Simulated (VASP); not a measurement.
Consider the following.

```
FeO
1.0
    4.41326     2.47334     2.47334
    2.47334     4.41326     2.47334
    2.47334     2.47334     4.41326
Fe O
2 2
Cartesian
  0.00000   0.00000   0.00000
  4.67997   4.67997   4.67997
  2.33999   2.33999   2.33999
  7.01996   7.01996   7.01996
```
Starting moments (μB, in the order of the record's atoms Fe Fe O O): 4.0 -4.0 0.0 0.0.

These are LDA (Ceperley-Alder, Perdew-Zunger), VASP's LDA PAW potentials (set 64) (plane waves; VASP) values and carry that method's errors. Run with 520 eV cut-off, 12×12×12 Γ-centred mesh, first-order Methfessel-Paxton smearing of 0.10 eV, potentials Fe O.

Q: Predict the cell moment, energy per atom (σ→0), band gap (on the k-mesh) with the smallest direct gap where there is one.

A: 
```
Property                                                     Value
------------------------  ----------------------------------------
band gap (on the k-mesh)  none (metal, semimetal or under 0.01 eV)
cell moment                                                0.00 μB
energy per atom (σ→0)                               -8.318 eV/atom
```

Q: Give the moment on each site (PAW-sphere projection).

A: 
| site | moment (μB) |
|---|---|
| Fe1 | 3.17 |
| Fe2 | -3.17 |
| O3 | 0.00 |
| O4 | 0.00 |

The absolute energy has meaning only against runs of the same code, potentials and settings.

The compound is FeO in the rock salt, AFM-II order structure. It was relaxed first, which changed the volume by -13 %. The start is the result of an earlier pass.
